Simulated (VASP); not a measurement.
# CaC2 (P4/mmm) in VASP: a series of runs

Runs on CaC2. Level: PBE. Tasks: single point.

Everything below comes from runs of VASP 6.6.1. Logs are shortened: lines on timing, memory, paths and dates and some standing lists are left out, and cuts for length are marked.

**1. The cell of the first run**

It takes space group P4/mmm (No. 123, tetragonal). Conventional cell: a = 3.640 Å, b = 3.640 Å, c = 5.005 Å, α = 90.00°, β = 90.00°, γ = 90.00°. Around Ca (site symmetry 4/mmm) lie 6 C at 2.50 to 2.57 Å. C (site symmetry 4/mmm) is surrounded by 2 Ca at 2.50 Å. C (site symmetry 4/mmm) has 4 Ca at 2.57 Å as nearest neighbours.

The cell was built by a generator and needn't be a form met in nature.

**2. Single point, PBE, collinear spin, typed start (ordered vacancies on the cation sites of rock salt (P4/mmm, No. 123))**

Input file INCAR:

```
SYSTEM = CaC2
ALGO = Normal
EDIFF = 1E-6
ENCUT = 520
GGA = PE
ISIF = 2
ISMEAR = 0
ISPIN = 2
LASPH = .True.
LCHARG = .False.
LORBIT = 11
LREAL = .False.
LWAVE = .False.
MAGMOM = 0.14 0.68 1.18
NBANDS = 20
NELM = 150
PREC = Accurate
SIGMA = 0.1
```

Input file KPOINTS:

```
k-points
0
Gamma
  12 12 10
  0 0 0
```

Input file POSCAR:

```
CaC2
1.0
    3.6396365019      0.0000000000      0.0000000000
    0.0000000000      3.6396365019      0.0000000000
    0.0000000000      0.0000000000      5.0051317195
Ca C
1 2
Direct
    0.0000000000      0.0000000000      0.0000000000
    0.0000000000      0.0000000000      0.5000000000
    0.5000000000      0.5000000000      0.0000000000
```

Potentials or basis: VASP PAW PBE potentials, release 64 (Ca_sv, C).

Run with:

```sh
$ cat potpaw_PBE.64/Ca_sv/POTCAR potpaw_PBE.64/C/POTCAR > POTCAR
$ mpirun -np 1 vasp_std > vasp.out
```

OUTCAR:

```text
SYSTEM = CaC2
   EDIFF = 1E-6
   ENCUT = 520
   GGA = PE
   ISIF = 2
   ISMEAR = 0
   ISPIN = 2
   LASPH = .True.
   LORBIT = 11
   LREAL = .False.
   NELM = 150
   PREC = Accurate

 ion  position               nearest neighbor table
   1  0.000  0.000  0.000-   2 2.50   2 2.50   3 2.57   3 2.57   3 2.57   3 2.57
   2  0.000  0.000  0.500-   1 2.50   1 2.50
   3  0.500  0.500  0.000-   1 2.57   1 2.57   1 2.57   1 2.57

  LATTYP: Found a simple tetragonal cell.
 ALAT       =     3.6396365019
 C/A-ratio  =     1.3751735144

  Lattice vectors:

 A1 = (   3.6396365019,   0.0000000000,   0.0000000000)
 A2 = (   0.0000000000,   3.6396365019,   0.0000000000)
 A3 = (   0.0000000000,   0.0000000000,   5.0051317195)

Analysis of symmetry for initial positions (statically):
=====================================================================
 Subroutine PRICEL returns:
 Original cell was already a primitive cell.

 Routine SETGRP: Setting up the symmetry group for a
 simple tetragonal supercell.

 Subroutine GETGRP returns: Found 16 space group operations
 (whereof 16 operations were pure point group operations)
 out of a pool of 16 trial point group operations.

The static configuration has the point symmetry D_4h.

Analysis of symmetry for dynamics (positions and initial velocities):
=====================================================================
 Subroutine PRICEL returns:
 Original cell was already a primitive cell.

 Routine SETGRP: Setting up the symmetry group for a
 simple tetragonal supercell.

 Subroutine GETGRP returns: Found 16 space group operations
 (whereof 16 operations were pure point group operations)
 out of a pool of 16 trial point group operations.

The dynamic configuration has the point symmetry D_4h.

Analysis of structural, dynamic, and magnetic symmetry:
=====================================================================
 Subroutine PRICEL returns:
 Original cell was already a primitive cell.

 Routine SETGRP: Setting up the symmetry group for a
 simple tetragonal supercell.

 Subroutine GETGRP returns: Found 16 space group operations
 (whereof 16 operations were pure point group operations)
 out of a pool of 16 trial point group operations.

The overall configuration has the point symmetry D_4h.

 Subroutine INISYM returns: Found 16 space group operations
 (whereof 16 operations are pure point group operations),
 and found     1 'primitive' translations

----------------------------------------------------------------------------------------

                                     Primitive cell

  volume of cell :      66.3027

  direct lattice vectors                    reciprocal lattice vectors
     3.639636502  0.000000000  0.000000000     0.274752712  0.000000000  0.000000000
     0.000000000  3.639636502  0.000000000     0.000000000  0.274752712  0.000000000
     0.000000000  0.000000000  5.005131719     0.000000000  0.000000000  0.199794942

  length of vectors
     3.639636502  3.639636502  5.005131719     0.274752712  0.274752712  0.199794942

  position of ions in fractional coordinates (direct lattice)
     0.000000000  0.000000000  0.000000000
     0.000000000  0.000000000  0.500000000
     0.500000000  0.500000000  0.000000000

  ion indices of the primitive-cell ions
   primitive index   ion index
                 1           1
                 2           2
                 3           3

----------------------------------------------------------------------------------------

 KPOINTS: k-points

Automatic generation of k-mesh.
 Grid dimensions read from file:
 generate k-points for:   12   12   10

 Generating k-lattice:

  Cartesian coordinates                     Fractional coordinates (reciprocal lattice)
     0.022896059  0.000000000  0.000000000     0.083333333  0.000000000  0.000000000
     0.000000000  0.022896059  0.000000000     0.000000000  0.083333333  0.000000000
     0.000000000  0.000000000  0.019979494     0.000000000  0.000000000  0.100000000

  Length of vectors
     0.022896059  0.022896059  0.019979494

  Shift w.r.t. Gamma in fractional coordinates (k-lattice)
     0.000000000  0.000000000  0.000000000

 Subroutine IBZKPT returns following result:
 ===========================================

 Found    168 irreducible k-points:

 Following reciprocal coordinates:
            Coordinates               Weight
  0.000000  0.000000  0.000000      1.000000
  0.083333  0.000000  0.000000      4.000000
  0.166667  0.000000  0.000000      4.000000
  0.250000  0.000000  0.000000      4.000000
  0.333333  0.000000  0.000000      4.000000
  0.416667  0.000000  0.000000      4.000000
[... 16 lines left out ...]
  0.333333  0.333333  0.000000      4.000000
  0.416667  0.333333  0.000000      8.000000
 [... further k-points ...]
   k-points           NKPTS =    168   k-points in BZ     NKDIM =    168   number of bands    NBANDS=     20
   number of dos      NEDOS =    301   number of ions     NIONS =      3
   total plane-waves  NPLWV =  31360
   dimension x,y,z NGX =    28 NGY =   28 NGZ =   40
   dimension x,y,z NGXF=    56 NGYF=   56 NGZF=   80
   ions per type =               1   2
   NGX,Y,Z   is equivalent  to a cutoff of  12.79, 12.79, 13.29 a.u.
   NGXF,Y,Z  is equivalent  to a cutoff of  25.58, 25.58, 26.57 a.u.
 SYSTEM =  CaC2
   PREC   = accura    normal or accurate (medium, high low for compatibility)
   ISTART =      0    job   : 0-new  1-cont  2-samecut
   ICHARG =      2    charge: 1-file 2-atom 10-const
   ISPIN  =      2    spin polarized calculation?
   LNONCOLLINEAR =      F non collinear calculations
   LSORBIT =      F    spin-orbit coupling
   LASPH  =      T    aspherical Exc in radial PAW
   ENCUT  =  520.0 eV  38.22 Ry    6.18 a.u.   6.77  6.77  9.31*2*pi/ulx,y,z
   NELM   =    150;   NELMIN=  2; NELMDL= -5     # of ELM steps
   EDIFF  = 0.1E-05   stopping-criterion for ELM
   LREAL  =      F    real-space projection
   EDIFFG = 0.1E-04   stopping-criterion for IOM
   NSW    =      0    number of steps for IOM
   IBRION =     -1    ionic relax: 0-MD 1-quasi-New 2-CG
   NFREE  =      0    steps in history (QN), initial steepest desc. (CG)
   ISIF   =      2    stress and relaxation
   ISYM   =      2    0-nonsym 1-usesym 2-fastsym
   POTIM  = 0.5000    time-step for ionic-motion
   TEBEG  =    0.0;   TEEND  =   0.0 temperature during run
   PSTRESS=    0.0 pullay stress
   NELECT =      18.0000    total number of electrons
   NUPDOWN=      -1.0000    fix difference up-down
   EMIN   =  10.00;   EMAX   =-10.00  energy-range for DOS
   EFERMI =   0.00;   METHOD = LEGACY
   ISMEAR =     0;   SIGMA  =   0.10  broadening in eV -4-tet -1-fermi 0-gaus
   EFERMI_NEDOS =   21; number of points for ismear=-14 and -15
   IALGO  =     38    algorithm
   IMIX   =      4    mixing-type and parameters
     AMIX     =   0.40;   BMIX     =  1.00
     AMIX_MAG =   1.60;   BMIX_MAG =  1.00
  volume/ion in A,a.u.               =      22.10       149.14
  Fermi-wavevector in a.u.,A,eV,Ry     =   1.060039  2.003183 15.288629  1.123683
  Thomas-Fermi vector in A             =   2.195406
   LORBIT       =     11    0 simple, 1 ext, 2 COOP (PROOUT), +10 PAW based schemes
   GGA     = PE    functional components
   LHFCALC =     F    Hartree Fock is set to
   AEXX    =    0.0000 exact exchange contribution
   IVDW    =     0    specifies the selected vdW correction
   LEPSILON=     F    determine dielectric tensor
   LRPA    =     F    only Hartree local field effects (RPA)
 spin polarized calculation
 Gauss-broadening in eV      SIGMA  =   0.10
  energy-cutoff  :      520.00
  volume of cell :       66.30
 maximum number of plane-waves:      1820
 NGX is ok and might be reduce to    28
   NGX = 13   NGY = 13   NGZ = 19

 number of electron      18.0000001 magnetization       2.3212596

 Free energy of the ion-electron system (eV)
  ---------------------------------------------------
  ext. energy  EPLUGINS =         0.00000000
  ---------------------------------------------------
  free energy    TOTEN  =       -10.77179700 eV

  energy without entropy =      -10.76179906  energy(sigma->0) =      -10.76679803

 E-fermi :   0.1425     XC(G=0):  -8.2749

 val. band max:        0.1386710843   @ k =   0.2500   0.2500   0.0000
 cond. band min:       0.1480541724   @ k =   0.2500   0.1667   0.0000
 fundamental gap:      0.0093830881
 Fermi energy:         0.1425436982

 spin component 1

 k-point     1 :       0.0000    0.0000    0.0000
  band No.  band energies     occupation
      1     -38.9494      1.00000
      2     -20.0458      1.00000
      3     -19.9539      1.00000
      4     -19.9539      1.00000
      5      -9.7241      1.00000
      6      -8.6183      1.00000
[... 12 lines left out ...]
     19       9.1236      0.00000
     20      11.8001      0.00000
[... 507 lines left out ...]
 k-point    24 :       0.4167    0.3333    0.0000
  band No.  band energies     occupation
      1     -38.9254      1.00000
      2     -20.1222      1.00000
      3     -20.0744      1.00000
      4     -20.0142      1.00000
      5      -8.7781      1.00000
      6      -8.5703      1.00000
[... 12 lines left out ...]
     19      10.2913      0.00000
     20      11.4155      0.00000

 [... further k-points ...]

 spin component 2

 k-point     1 :       0.0000    0.0000    0.0000
  band No.  band energies     occupation
      1     -38.8229      1.00000
      2     -19.9069      1.00000
      3     -19.8206      1.00000
      4     -19.8206      1.00000
      5      -8.5343      1.00000
      6      -7.2705      1.00000
[... 12 lines left out ...]
     19       9.4691      0.00000
     20      12.2389      0.00000
[... 507 lines left out ...]
 k-point    24 :       0.4167    0.3333    0.0000
  band No.  band energies     occupation
      1     -38.8000      1.00000
      2     -19.9777      1.00000
      3     -19.9350      1.00000
      4     -19.8761      1.00000
      5      -7.5228      1.00000
      6      -7.1763      1.00000
[... 12 lines left out ...]
     19      11.0219      0.00000
     20      12.1065      0.00000

 [... further k-points ...]
[... 5 lines left out ...]
  --------------------------------------------------------------------------------------
  -------------------------------------------------------------------------------------
  Total       -0.9909084     -0.9909084     -0.4466570      0.0000000      0.0000000      0.0000000
  in kB      -23.9448738    -23.9448738    -10.7932744      0.0000000      0.0000000      0.0000000
  external PRESSURE =     -19.5610073 kB  Pullay stress =       0.0000000 kB

 VOLUME and BASIS-vectors are now :
 -----------------------------------------------------------------------------
  energy-cutoff  :      520.00
  volume of cell :       66.30
      direct lattice vectors                 reciprocal lattice vectors
     3.639636502  0.000000000  0.000000000     0.274752712  0.000000000  0.000000000
     0.000000000  3.639636502  0.000000000     0.000000000  0.274752712  0.000000000
     0.000000000  0.000000000  5.005131719     0.000000000  0.000000000  0.199794942

 POSITION                                       TOTAL-FORCE (eV/Angst)
 -----------------------------------------------------------------------------------
      0.00000      0.00000      0.00000         0.000000      0.000000      0.000000
      0.00000      0.00000      2.50257         0.000000      0.000000      0.000000
      1.81982      1.81982      0.00000         0.000000      0.000000      0.000000
 -----------------------------------------------------------------------------------
    total drift:                               -0.000000      0.000000     -0.000000

  FREE ENERGIE OF THE ION-ELECTRON SYSTEM (eV)
  ---------------------------------------------------
  free  energy   TOTEN  =       -10.7717970010 eV

  energy  without entropy=      -10.7617990561  energy(sigma->0) =      -10.76679803

 total charge

# of ion       s       p       d       tot
------------------------------------------
    1        2.056   5.862   0.284   8.202
    2        1.024   1.021   0.000   2.045
    3        0.978   1.148   0.000   2.126
--------------------------------------------------
tot          4.058   8.030   0.284  12.372

 magnetization (x)

# of ion       s       p       d       tot
------------------------------------------
    1       -0.001   0.039   0.111   0.149
    2        0.016   0.421   0.000   0.437
    3        0.024   0.609   0.000   0.634
--------------------------------------------------
tot          0.040   1.069   0.111   1.220
```

It took 7.3 min on 1 thread of Intel Xeon Platinum 8375C at 2.90GHz (Ice Lake), shared host; peak memory 0.44 GiB.

What came out:

```yaml
Free_energy: -10.7718 eV
Pressure: -2.0 GPa
Band_gap_on_the_k_mesh: none (metal or under the smearing width)
Net_moment: 2.32 μB per cell
Site_moments: Ca +0.15; C +0.44, +0.63 μB
Valence_electrons_inside_the_program's_atomic_spheres: Ca 8.20; C 2.04, 2.13
```

Levels at points of the mesh, in eV from the Fermi level:
Spin up:
| k point | band 6 | band 7 | band 8 | band 9 | band 10 | band 11 | band 12 | band 13 | band 14 | band 15 |
| --- | --- | --- | --- | --- | --- | --- | --- | --- | --- | --- |
| (0.00, 0.00, 0.00) | -8.76 | -1.51 | -0.20 | -0.20 | 0.81 | 0.87 | 0.87 | 3.26 | 5.94 | 5.94 |
| (0.50, 0.00, 0.00) | -8.68 | -2.33 | -1.05 | -0.84 | -0.61 | -0.38 | 0.82 | 6.00 | 6.23 | 6.46 |
| (0.50, 0.50, 0.00) | -8.65 | -1.64 | -1.64 | -0.36 | 0.09 | 0.09 | 0.40 | 4.29 | 4.29 | 7.04 |
| (0.00, 0.00, 0.50) | -8.90 | -1.85 | -0.23 | -0.03 | -0.03 | 0.44 | 0.44 | 3.34 | 6.10 | 6.71 |
| (0.50, 0.00, 0.50) | -8.57 | -2.71 | -2.05 | -1.30 | -1.04 | 0.63 | 1.06 | 6.54 | 6.77 | 6.95 |
| (0.50, 0.50, 0.50) | -8.30 | -1.50 | -1.16 | -1.16 | -0.89 | -0.89 | 0.15 | 5.74 | 5.74 | 7.48 |
Spin down:
| k point | band 4 | band 5 | band 6 | band 7 | band 8 | band 9 | band 10 | band 11 | band 12 | band 13 |
| --- | --- | --- | --- | --- | --- | --- | --- | --- | --- | --- |
| (0.00, 0.00, 0.00) | -19.96 | -8.68 | -7.41 | -0.48 | 1.11 | 1.11 | 2.09 | 2.15 | 2.15 | 3.56 |
| (0.50, 0.00, 0.00) | -19.94 | -7.86 | -7.17 | -0.92 | -0.24 | 0.24 | 0.58 | 0.99 | 1.54 | 6.25 |
| (0.50, 0.50, 0.00) | -20.01 | -7.53 | -7.40 | -0.61 | -0.61 | 1.11 | 1.31 | 1.31 | 1.34 | 4.50 |
| (0.00, 0.00, 0.50) | -19.96 | -7.98 | -7.89 | -0.40 | 0.44 | 1.12 | 1.12 | 1.85 | 1.85 | 3.65 |
| (0.50, 0.00, 0.50) | -19.94 | -7.50 | -7.12 | -1.53 | -1.37 | 0.25 | 0.59 | 1.33 | 1.79 | 6.87 |
| (0.50, 0.50, 0.50) | -20.03 | -7.38 | -7.19 | -0.33 | -0.33 | 0.02 | 0.42 | 0.42 | 0.82 | 5.97 |

(Continued in part 2 of 2.)
